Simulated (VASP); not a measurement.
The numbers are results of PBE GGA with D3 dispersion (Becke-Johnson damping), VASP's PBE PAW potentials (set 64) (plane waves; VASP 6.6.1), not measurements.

VASP ran on this input.

File POSCAR:
```
MgI2 monolayer
1
    4.2983747317     0.0000000000     0.0000000000
   -2.1491873658     3.7225012753     0.0000000000
    0.0000000000     0.0000000000    19.4790081612
I Mg
2 1
Direct
  0.6666670000   0.3333330000   0.4167364067
  0.3333330000   0.6666670000   0.5832635933
  0.0000000000   0.0000000000   0.5000000000
```

KPOINTS:
```
Automatic mesh
0
Gamma
12 12 1
0 0 0
```

### KPOINTS_OPT
```
k-points along high-symmetry lines
15
Line-mode
Reciprocal
  0.000000   0.000000   0.000000 ! GAMMA
  0.500000   0.000000   0.000000 ! M

  0.500000   0.000000   0.000000 ! M
  0.333333   0.333333   0.000000 ! K

  0.333333   0.333333   0.000000 ! K
  0.000000   0.000000   0.000000 ! GAMMA
```

### INCAR
```
# general
SYSTEM  = MgI2 monolayer
PREC    = Accurate
ENCUT   = 400
LREAL   = F
LASPH   = T
ISYM    = 0

# electronic loop
EDIFF   = 1E-6
NELM    = 100
ALGO    = Normal
LMAXMIX = 4

# smearing
ISMEAR  = 0
SIGMA   = 0.05

# functional
GGA     = PE
IVDW    = 12

# ions
ISIF    = 2

# output
LWAVE   = F
LCHARG  = F
LORBIT  = 11
LVHAR   = T

# other
LDIPOL  = T
IDIPOL  = 3
DIPOL   = 0.5 0.5 0.5
```

POTCAR, in this order: I Mg (PBE.64 set). Program: vasp_std.

Output

OSZICAR:
```
       N       E                     dE             d eps       ncg     rms          rms(c)
DAV:   1     0.102007324106E+03    0.10201E+03   -0.40257E+03  1776   0.737E+02
DAV:   2     0.444769850686E+01   -0.97560E+02   -0.92522E+02  3180   0.129E+02
DAV:   3    -0.749119037039E+01   -0.11939E+02   -0.11872E+02  2268   0.588E+01
DAV:   4    -0.789058420679E+01   -0.39939E+00   -0.39921E+00  2260   0.135E+01
DAV:   5    -0.790282260065E+01   -0.12238E-01   -0.12238E-01  2492   0.274E+00    0.364E+00
DAV:   6    -0.774709019168E+01    0.15573E+00   -0.19187E-01  2072   0.233E+00    0.253E+00
DAV:   7    -0.772080619061E+01    0.26284E-01   -0.23312E-01  1900   0.260E+00    0.602E-01
DAV:   8    -0.771423511843E+01    0.65711E-02   -0.26374E-02  1996   0.918E-01    0.292E-01
DAV:   9    -0.771446347345E+01   -0.22836E-03   -0.21613E-03  2288   0.313E-01    0.174E-01
DAV:  10    -0.771442645210E+01    0.37021E-04   -0.14089E-04  2160   0.974E-02    0.466E-02
DAV:  11    -0.771445520297E+01   -0.28751E-04   -0.40060E-05  2228   0.392E-02    0.560E-02
DAV:  12    -0.771445601196E+01   -0.80899E-06   -0.44890E-06  2364   0.123E-02
   1 F= -.83702934E+01 E0= -.83702934E+01  d E =-.204248E-11
       N       E                     dE             ncg
```

### OUTCAR
```
------------------------ aborting loop because EDIFF is reached ----------------------------------------
 Edisp (eV)   -0.65584
  FORCE on cell =-STRESS in cart. coord.  units (eV):
  Direction    XX          YY          ZZ          XY          YZ          ZX
  --------------------------------------------------------------------------------------
  Total      -1.39108    -1.39108    -0.01356    -0.00000     0.00000     0.00000
  in kB      -7.15086    -7.15085    -0.06973    -0.00002     0.00000     0.00000
  external pressure =       -4.79 kB  Pullay stress =        0.00 kB
  volume of cell :      311.68
      direct lattice vectors                 reciprocal lattice vectors
     4.298374732  0.000000000  0.000000000     0.232646073  0.134318288  0.000000000
    -2.149187366  3.722501275  0.000000000     0.000000000  0.268636577  0.000000000
     0.000000000  0.000000000 19.479008161     0.000000000  0.000000000  0.051337316
 POSITION                                       TOTAL-FORCE (eV/Angst)
 -----------------------------------------------------------------------------------
      2.14919      1.24083      8.11761        -0.000005      0.000003     -0.001202
     -0.00000      2.48167     11.36140         0.000005     -0.000003      0.001205
      0.00000      0.00000      9.73950        -0.000000      0.000000     -0.000002
 -----------------------------------------------------------------------------------
    total drift:                                0.000001     -0.000001      0.000004
  FREE ENERGIE OF THE ION-ELECTRON SYSTEM (eV)
  ---------------------------------------------------
  free  energy   TOTEN  =        -8.3702934044 eV

  energy  without entropy=       -8.3702934044  energy(sigma->0) =       -8.37029340

 total charge

# of ion       s       p       d       tot
------------------------------------------
    1        1.504   2.817   0.010   4.331
    2        1.504   2.817   0.010   4.331
    3        0.135   0.103   0.025   0.264
--------------------------------------------------
tot          3.144   5.737   0.046   8.926
```
(Selected blocks of OUTCAR.)

The cell holds a wide vacuum, so values per volume refer to the whole cell.

The cell is a sheet with vacuum, built from a generated structure and stretched by 4% along both in-plane directions, hence the in-plane stress.
